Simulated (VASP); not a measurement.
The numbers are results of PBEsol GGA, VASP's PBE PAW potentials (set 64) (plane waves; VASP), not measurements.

A VASP calculation is set up with these files.

KPOINTS:
```
Automatic mesh
0
Gamma
10 10 5
0 0 0
```

File POSCAR:
```
SnS2
1
    1.8267819006    -3.1640793431     0.0000000000
    1.8267819006     3.1640793431    -0.0000000000
    0.0000000000     0.0000000000     6.0174651298
Sn S
1 2
Direct
  0.0000000000   0.0000000000   0.0000000000
  0.3333330000   0.6666670000   0.2449534156
  0.6666670000   0.3333330000   0.7550465844
```

### INCAR
```
SYSTEM  =  SnS2
PREC  =  Accurate; ENCUT  =  400; LREAL  =  .FALSE.
LASPH  =  .TRUE.
EDIFF  =  1E-8; NELM  =  100; ALGO  =  Normal
LMAXMIX  =  4
ISMEAR  =  0; SIGMA  =  0.01
GGA  =  PS
IBRION  =  8; NSW  =  1
LWAVE  =  .FALSE.; LCHARG  =  .FALSE.
LEPSILON  =  .TRUE.
```

POTCAR, in this order: Sn_d S (PBE.64 set). Program: vasp_std.

The resulting files:

OUTCAR:
```
 ion  position               nearest neighbor table
   1  0.000  0.000  0.000-   2 2.57   3 2.57   3 2.57   2 2.57   3 2.57   2 2.57
   2  0.333  0.667  0.245-   1 2.57   1 2.57   1 2.57
   3  0.667  0.333  0.755-   1 2.57   1 2.57   1 2.57
  LATTYP: Found a hexagonal cell.
 ALAT       =     3.6535640410
 C/A-ratio  =     1.6470123590
 Subroutine PRICEL returns:
 Original cell was already a primitive cell.
 Subroutine GETGRP returns: Found 12 space group operations
The static configuration has the point symmetry D_3d.
The dynamic configuration has the point symmetry D_3d.
 Subroutine INISYM returns: Found 12 space group operations
 Subroutine IBZKPT returns following result:
 Found     58 irreducible k-points:

 Following reciprocal coordinates:
            Coordinates               Weight
  0.000000  0.000000  0.000000      1.000000
  0.100000 -0.000000  0.000000      6.000000
  0.200000 -0.000000  0.000000      6.000000
  0.300000  0.000000  0.000000      6.000000
  0.400000  0.000000  0.000000      6.000000
  0.500000  0.000000  0.000000      3.000000
  0.100000  0.100000  0.000000      6.000000
  0.200000  0.100000  0.000000     12.000000
  0.300000  0.100000  0.000000     12.000000
  0.400000  0.100000  0.000000     12.000000
  0.200000  0.200000  0.000000      6.000000
  0.300000  0.200000  0.000000     12.000000
  0.400000  0.200000  0.000000      6.000000
  0.300000  0.300000  0.000000      6.000000
  0.000000  0.000000  0.200000      2.000000
  0.100000 -0.000000  0.200000      6.000000
 -0.000000  0.100000  0.200000      6.000000
  0.200000 -0.000000  0.200000      6.000000
 -0.000000  0.200000  0.200000      6.000000
  0.300000  0.000000  0.200000      6.000000
  0.000000  0.300000  0.200000      6.000000
  0.400000  0.000000  0.200000      6.000000
...
```

OUTCAR:
```


 HEAD OF MICROSCOPIC STATIC DIELECTRIC TENSOR (INDEPENDENT PARTICLE, excluding Hartree and local field effects)
 ------------------------------------------------------
           9.132593     0.000000     0.000000
           0.000000     9.132595    -0.000000
          -0.000000     0.000000     8.200881
 ------------------------------------------------------

 MACROSCOPIC STATIC DIELECTRIC TENSOR (including local field effects in DFT)
 ------------------------------------------------------
           8.466108     0.000000     0.000000
           0.000000     8.466109    -0.000000
           0.000000    -0.000000     5.772849
 ------------------------------------------------------

 PIEZOELECTRIC TENSOR (including local field effects)  for field in x, y, z        (e  Angst)
          XX          YY          ZZ          XY          YZ          ZX
  --------------------------------------------------------------------------------
  x     0.00000     0.00000     0.00000     0.00000     0.00000     0.00000
  y     0.00000     0.00000     0.00000     0.00000     0.00000     0.00000
  z     0.00000     0.00000     0.00000     0.00000     0.00000     0.00000

 PIEZOELECTRIC TENSOR (including local field effects)  for field in x, y, z        (C/m^2)
          XX          YY          ZZ          XY          YZ          ZX
  --------------------------------------------------------------------------------
  x     0.00000     0.00000     0.00000     0.00000     0.00000     0.00000
  y     0.00000     0.00000     0.00000     0.00000     0.00000     0.00000
  z     0.00000     0.00000     0.00000     0.00000     0.00000     0.00000

 BORN EFFECTIVE CHARGES (including local field effects) (in |e|, cummulative output)
 ---------------------------------------------------------------------------------
 ion    1
    1     4.89509     0.00000     0.00000
    2     0.00000     4.89509     0.00000
    3     0.00000     0.00000     1.73574
 ion    2
    1    -2.44754     0.00000     0.00000
    2     0.00000    -2.44754     0.00000
    3     0.00000     0.00000    -0.86787
 ion    3
    1    -2.44754     0.00000     0.00000
    2     0.00000    -2.44754     0.00000
    3     0.00000     0.00000    -0.86787

   1 f  =   10.151140 THz    63.781491 2PiTHz  338.605568 cm-1    41.981721 meV

   2 f  =    9.104906 THz    57.207812 2PiTHz  303.706974 cm-1    37.654849 meV

   3 f  =    6.062650 THz    38.092756 2PiTHz  202.228251 cm-1    25.073096 meV

   4 f  =    6.062650 THz    38.092753 2PiTHz  202.228233 cm-1    25.073094 meV

   5 f  =    5.998214 THz    37.687891 2PiTHz  200.078887 cm-1    24.806609 meV

   6 f  =    5.998214 THz    37.687888 2PiTHz  200.078869 cm-1    24.806607 meV

   7 f/i=    0.000172 THz     0.001084 2PiTHz    0.005753 cm-1     0.000713 meV

   8 f/i=    0.000172 THz     0.001084 2PiTHz    0.005753 cm-1     0.000713 meV

   9 f/i=    0.002686 THz     0.016879 2PiTHz    0.089609 cm-1     0.011110 meV

 MACROSCOPIC STATIC DIELECTRIC TENSOR IONIC CONTRIBUTION
 ------------------------------------------------------
           9.954411    -0.000000    -0.000000
          -0.000000     9.954413     0.000000
          -0.000000     0.000000     0.446263
 ------------------------------------------------------

 ELASTIC MODULI CONTR FROM IONIC RELAXATION (kBar)
 Direction    XX          YY          ZZ          XY          YZ          ZX
 --------------------------------------------------------------------------------
 XX        -198.8126   -193.0600   -445.2992     -0.0000    -28.1291     -0.0000
 YY        -193.0600   -198.8126   -445.2992     -0.0000     28.1291     -0.0000
 ZZ        -445.2992   -445.2992  -1012.0196     -0.0000     -0.0000     -0.0000
 XY          -0.0000     -0.0000     -0.0000     -2.8763      0.0000    -35.0444
 YZ         -28.1291     28.1291     -0.0000      0.0000   -275.0915      0.0000
 ZX          -0.0000     -0.0000     -0.0000    -35.0444      0.0000   -426.9753
 --------------------------------------------------------------------------------

 PIEZOELECTRIC TENSOR IONIC CONTR  for field in x, y, z        (C/m^2)
          XX          YY          ZZ          XY          YZ          ZX
  --------------------------------------------------------------------------------
  x    -0.00000    -0.00000    -0.00000     0.00000     0.00000     0.00000
  y    -0.00000    -0.00000    -0.00000    -0.00000     0.00000    -0.00000
  z    -0.00000    -0.00000    -0.00000     0.00000    -0.00000     0.00000
```
(Selected blocks of OUTCAR.)

The dielectric response may not be converged in the k-mesh; for small gaps it tends to come out too large. Tensors are in the Cartesian frame of the cell as typed. Without a dispersion term in the relaxation, distances and binding between the weakly bound layers, chains or molecules are unreliable, and so is what depends on them.

The compound is SnS2 in the 1T layered structure. It was relaxed first.
